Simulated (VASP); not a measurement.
# TcRh (P4/mmm) in VASP: single point with r2SCAN

Aim: the single point of TcRh with r2SCAN.

All numbers are computed with VASP 6.6.1; they aren't measurements. Logs are shortened: lines on timing, memory, paths and dates and some standing lists are left out, and cuts for length are marked.

## Step 1: The cell of the first run

The structure is tetragonal, space group P4/mmm (No. 123). The conventional cell has a = 2.698 Å, b = 2.698 Å, c = 3.815 Å, α = 90.00°, β = 90.00°, γ = 90.00°. Tc (site symmetry 4/mmm) has 4 Tc at 2.70 Å and 8 Rh at 2.70 Å within 3.6 Å. Rh (site symmetry 4/mmm) has 8 Tc at 2.70 Å and 4 Rh at 2.70 Å within 3.6 Å.

## Step 2: Single point, r2SCAN

The input, POSCAR:

```
TcRh
1.0
    3.8152436276      0.0000000000      0.0000000000
    0.0000000000      3.8152436276      0.0000000000
    0.0000000000      0.0000000000      3.8152436276
Tc Rh
2 2
Direct
    0.0000000000      0.0000000000      0.0000000000
    0.0000000000      0.5000000000      0.5000000000
    0.5000000000      0.0000000000      0.5000000000
    0.5000000000      0.5000000000      0.0000000000
```

The input, INCAR.step1:

```
SYSTEM = TcRh
PREC = Accurate
ENCUT = 520
ISMEAR = 0
SIGMA = 0.05
LREAL = .FALSE.
LASPH = .TRUE.
NELM = 80
NBANDS = 36
GGA = PE
ALGO = Normal
EDIFF = 1E-4
LWAVE = .TRUE.
LCHARG = .FALSE.
```

The input, INCAR.step2:

```
SYSTEM = TcRh
PREC = Accurate
ENCUT = 520
EDIFF = 1E-7
ISMEAR = 0
SIGMA = 0.05
LREAL = .FALSE.
LASPH = .TRUE.
NELM = 80
ALGO = Normal
ISIF = 2
LWAVE = .FALSE.
LCHARG = .FALSE.
METAGGA = R2SCAN
LMIXTAU = .TRUE.
NBANDS = 36
ISTART = 1
```

The input, KPOINTS:

```
Automatic mesh
0
G
  7 7 7
  0 0 0
```

Potentials or basis: VASP PAW PBE potentials, release 64 (Tc_pv, Rh_pv).

Launch:

```
$ cat potpaw_PBE.64/Tc_pv/POTCAR potpaw_PBE.64/Rh_pv/POTCAR > POTCAR
$ cp INCAR.step1 INCAR
$ mpirun -np 1 vasp_std > vasp.out
$ cp INCAR.step2 INCAR
$ mpirun -np 1 vasp_std > vasp.out
```

OUTCAR:

```text
SYSTEM = TcRh
   PREC = Accurate
   ENCUT = 520
   EDIFF = 1E-7
   ISMEAR = 0
   LREAL = .FALSE.
   LASPH = .TRUE.
   NELM = 80
   ISIF = 2
   METAGGA = R2SCAN
   ISTART = 1

 ion  position               nearest neighbor table
   1  0.000  0.000  0.000-   2 2.70   3 2.70   4 2.70   2 2.70   3 2.70   2 2.70   4 2.70   2 2.70
                             3 2.70   4 2.70   3 2.70   4 2.70
   2  0.000  0.500  0.500-   1 2.70   3 2.70   4 2.70   1 2.70   4 2.70   1 2.70   3 2.70   1 2.70
                             3 2.70   4 2.70   4 2.70   3 2.70
   3  0.500  0.000  0.500-   1 2.70   2 2.70   4 2.70   1 2.70   4 2.70   2 2.70   4 2.70   4 2.70
                             1 2.70   2 2.70   1 2.70   2 2.70
   4  0.500  0.500  0.000-   1 2.70   2 2.70   3 2.70   2 2.70   3 2.70   1 2.70   3 2.70   3 2.70
                             1 2.70   2 2.70   2 2.70   1 2.70

  LATTYP: Found a simple cubic cell.
 ALAT       =     3.8152436276

  Lattice vectors:

 A1 = (   3.8152436276,   0.0000000000,   0.0000000000)
 A2 = (   0.0000000000,   3.8152436276,   0.0000000000)
 A3 = (   0.0000000000,   0.0000000000,   3.8152436276)

Analysis of symmetry for initial positions (statically):
=====================================================================
 Subroutine PRICEL returns following result:

  LATTYP: Found a simple tetragonal cell.
 ALAT       =     2.6977846410
 C/A-ratio  =     1.4142135624

  Lattice vectors:

 A1 = (   0.0000000000,   1.9076218138,  -1.9076218138)
 A2 = (   0.0000000000,   1.9076218138,   1.9076218138)
 A3 = (   3.8152436276,   0.0000000000,   0.0000000000)

   2 primitive cells build up your supercell.

 Routine SETGRP: Setting up the symmetry group for a
 simple cubic supercell.

 Subroutine GETGRP returns: Found 16 space group operations
 (whereof 16 operations were pure point group operations)
 out of a pool of 48 trial point group operations.

The static configuration has the point symmetry D_4h.

Analysis of symmetry for dynamics (positions and initial velocities):
=====================================================================
 Subroutine PRICEL returns following result:

  LATTYP: Found a simple tetragonal cell.
 ALAT       =     2.6977846410
 C/A-ratio  =     1.4142135624

  Lattice vectors:

[... 107 lines left out ...]
   ISPIN  =      1    spin polarized calculation?
   LNONCOLLINEAR =      F non collinear calculations
   LSORBIT =      F    spin-orbit coupling
   LASPH  =      T    aspherical Exc in radial PAW
   ENCUT  =  520.0 eV  38.22 Ry    6.18 a.u.   7.09  7.09  7.09*2*pi/ulx,y,z
   NELM   =     80;   NELMIN=  2; NELMDL=  0     # of ELM steps
   EDIFF  = 0.1E-06   stopping-criterion for ELM
   LREAL  =      F    real-space projection
   EDIFFG = 0.1E-05   stopping-criterion for IOM
   NSW    =      0    number of steps for IOM
   IBRION =     -1    ionic relax: 0-MD 1-quasi-New 2-CG
   NFREE  =      0    steps in history (QN), initial steepest desc. (CG)
   ISIF   =      2    stress and relaxation
   ISYM   =      2    0-nonsym 1-usesym 2-fastsym
   POTIM  = 0.5000    time-step for ionic-motion
   TEBEG  =    0.0;   TEEND  =   0.0 temperature during run
   PSTRESS=    0.0 pullay stress
   NELECT =      56.0000    total number of electrons
   NUPDOWN=      -1.0000    fix difference up-down
   EMIN   =  10.00;   EMAX   =-10.00  energy-range for DOS
   EFERMI =   0.00;   METHOD = LEGACY
   ISMEAR =     0;   SIGMA  =   0.05  broadening in eV -4-tet -1-fermi 0-gaus
   EFERMI_NEDOS =   21; number of points for ismear=-14 and -15
   IALGO  =     38    algorithm
   IMIX   =      4    mixing-type and parameters
     AMIX     =   0.40;   BMIX     =  1.00
     AMIX_MAG =   1.60;   BMIX_MAG =  1.00
  volume/ion in A,a.u.               =      13.88        93.69
  Fermi-wavevector in a.u.,A,eV,Ry     =   1.641655  3.102278 36.668125  2.695031
  Thomas-Fermi vector in A             =   2.732089
   LORBIT       =      0    0 simple, 1 ext, 2 COOP (PROOUT), +10 PAW based schemes
   METAGGA = R2SCAN    functional components
   LHFCALC =     F    Hartree Fock is set to
   AEXX    =    0.0000 exact exchange contribution
   IVDW    =     0    specifies the selected vdW correction
   LEPSILON=     F    determine dielectric tensor
   LRPA    =     F    only Hartree local field effects (RPA)
 non-spin polarized calculation
 Gauss-broadening in eV      SIGMA  =   0.05
  energy-cutoff  :      520.00
  volume of cell :       55.54
 maximum number of plane-waves:      1506
   NGX = 15   NGY = 15   NGZ = 15

 number of electron      56.0000028 magnetization

 Free energy of the ion-electron system (eV)
  ---------------------------------------------------
  ext. energy  EPLUGINS =         0.00000000
  ---------------------------------------------------
  free energy    TOTEN  =      -100.48433959 eV

  energy without entropy =     -100.47792342  energy(sigma->0) =     -100.48113151

 E-fermi :  12.5937     XC(G=0): -15.2647

 val. band max:       12.5877095857   @ k =   0.2857   0.1429   0.4286
 cond. band min:      12.5956115661   @ k =   0.0000   0.2857   0.1429
 fundamental gap:      0.0079019804
 Fermi energy:        12.5936901286

 k-point     1 :       0.0000    0.0000    0.0000
  band No.  band energies     occupation
      1     -35.8525      2.00000
      2     -35.8525      2.00000
      3     -35.7665      2.00000
      4     -35.6556      2.00000
      5     -35.4830      2.00000
      6     -35.4830      2.00000
[... 925 lines left out ...]
     35      19.3995      0.00000
     36      19.5698      0.00000

 [... further k-points ...]

------------------------ aborting loop because EDIFF is reached ----------------------------------------

  FORCE on cell =-STRESS in cart. coord.  units (eV):
  Direction    XX          YY          ZZ          XY          YZ          ZX
  --------------------------------------------------------------------------------------
  -------------------------------------------------------------------------------------
  Total        2.7272458     -0.9589776     -0.9589776     -0.0000000      0.0000000      0.0000000
  in kB       78.6806671    -27.6663716    -27.6663716     -0.0000000      0.0000000      0.0000000
  external PRESSURE =       7.7826413 kB  Pullay stress =       0.0000000 kB

 VOLUME and BASIS-vectors are now :
 -----------------------------------------------------------------------------
  energy-cutoff  :      520.00
  volume of cell :       55.54
      direct lattice vectors                 reciprocal lattice vectors
     3.815243628  0.000000000  0.000000000     0.262106460  0.000000000  0.000000000
     0.000000000  3.815243628  0.000000000     0.000000000  0.262106460  0.000000000
     0.000000000  0.000000000  3.815243628     0.000000000  0.000000000  0.262106460

 POSITION                                       TOTAL-FORCE (eV/Angst)
 -----------------------------------------------------------------------------------
      0.00000      0.00000      0.00000         0.000000      0.000000     -0.000000
      0.00000      1.90762      1.90762         0.000000     -0.000000     -0.000000
      1.90762      0.00000      1.90762         0.000000      0.000000      0.000000
      1.90762      1.90762      0.00000         0.000000      0.000000     -0.000000
 -----------------------------------------------------------------------------------
    total drift:                                0.000000      0.000000      0.000000

  FREE ENERGIE OF THE ION-ELECTRON SYSTEM (eV)
  ---------------------------------------------------
  free  energy   TOTEN  =      -100.4843395947 eV

  energy  without entropy=     -100.4779234155  energy(sigma->0) =     -100.48113151
```

OSZICAR.step1:

```text
N       E                     dE             d eps       ncg     rms          rms(c)
DAV:   1     0.747232320975E+03    0.74723E+03   -0.34360E+04  3024   0.173E+03
DAV:   2    -0.974923888111E+01   -0.75698E+03   -0.73865E+03  3060   0.535E+02
DAV:   3    -0.376774233518E+02   -0.27928E+02   -0.27020E+02  3100   0.113E+02
DAV:   4    -0.380661844742E+02   -0.38876E+00   -0.38779E+00  2992   0.133E+01
DAV:   5    -0.380713241384E+02   -0.51397E-02   -0.51396E-02  3084   0.156E+00    0.271E+01
DAV:   6    -0.356565065236E+02    0.24148E+01   -0.61177E+00  2916   0.181E+01    0.793E+00
DAV:   7    -0.354826252628E+02    0.17388E+00   -0.64157E-01  2996   0.553E+00    0.230E+00
DAV:   8    -0.354671316888E+02    0.15494E-01   -0.70498E-02  3008   0.206E+00    0.148E+00
DAV:   9    -0.354540763470E+02    0.13055E-01   -0.22597E-02  2976   0.126E+00    0.219E-01
DAV:  10    -0.354534868992E+02    0.58945E-03   -0.78429E-04  2980   0.232E-01    0.316E-02
DAV:  11    -0.354534965025E+02   -0.96033E-05   -0.52225E-05  1440   0.527E-02
   1 F= -.35453497E+02 E0= -.35449788E+02  d E =-.741785E-02
```

It took 3.7 min on 1 thread of Oxide Virtual Turin-like, shared host; peak memory 0.17 GiB.

What came out:

- Free energy: -100.4843 eV
- Pressure: 0.8 GPa
- Band gap on the k mesh: zero (bands 28 and 29 overlap by 2.65 eV)

Stress tensor (GPa, compression positive):
```
 7.87  0.00  0.00
 0.00 -2.77  0.00
 0.00  0.00 -2.77
```

Levels at points of the mesh, in eV from the Fermi level:
```csv
k point,band 25,band 26,band 27,band 28,band 29,band 30,band 31,band 32
"(0.00, 0.00, 0.00)",0.89,0.92,2.16,2.16,2.16,2.17,2.34,2.34
```

Caveat: the stress differs along the axes, from -3 to 8 GPa; the PAW data sets were made with another functional, which shifts forces and pressure a little.
